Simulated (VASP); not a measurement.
OSZICAR of a VASP run on Rb (bcc):

File OSZICAR:
```
       N       E                     dE             d eps       ncg     rms          rms(c)
DAV:   1     0.475791474282E+02    0.47579E+02   -0.34450E+03   560   0.829E+02
DAV:   2     0.357853039461E+01   -0.44001E+02   -0.42882E+02   616   0.143E+02
DAV:   3     0.115896708983E+01   -0.24196E+01   -0.24199E+01   720   0.397E+01
DAV:   4     0.104842794060E+01   -0.11054E+00   -0.11047E+00   928   0.668E+00
DAV:   5     0.104781816358E+01   -0.60978E-03   -0.60971E-03   840   0.459E-01    0.954E-01
DAV:   6     0.105071347952E+01    0.28953E-02   -0.48756E-03   808   0.547E-01    0.595E-01
DAV:   7     0.105151522808E+01    0.80175E-03   -0.63554E-03   840   0.598E-01    0.963E-02
DAV:   8     0.105143595899E+01   -0.79269E-04   -0.46543E-04   784   0.184E-01    0.163E-02
DAV:   9     0.105139402884E+01   -0.41930E-04   -0.85287E-05   752   0.598E-02    0.447E-03
DAV:  10     0.105137751621E+01   -0.16513E-04   -0.43710E-05   696   0.429E-02    0.279E-03
DAV:  11     0.105137358673E+01   -0.39295E-05   -0.19092E-05   696   0.307E-02    0.978E-04
DAV:  12     0.105137341777E+01   -0.16896E-06   -0.70287E-07  1024   0.468E-03    0.460E-04
DAV:  13     0.105137338635E+01   -0.31422E-07   -0.23632E-07   680   0.365E-03
   1 F= 0.10513734E+01 E0= 0.10517906E+01  d E =-.125164E-02
```

Task: Which electronic solver shows in the log?

Result: It is blocked Davidson (ALGO = Normal, or the opening steps of other solvers). The INCAR had ALGO = Normal.

Task: Can the final energy be trusted as converged?

Result: The calculation finished and met its thresholds. It stopped with EDIFF = 1E-7, NELM = 100 (vdW-DF2, plane waves, VASP's PBE PAW potentials (set 64)).

The compound is Rb in the bcc structure. This cell is one point of a volume scan, at 0.97 of the reference volume.
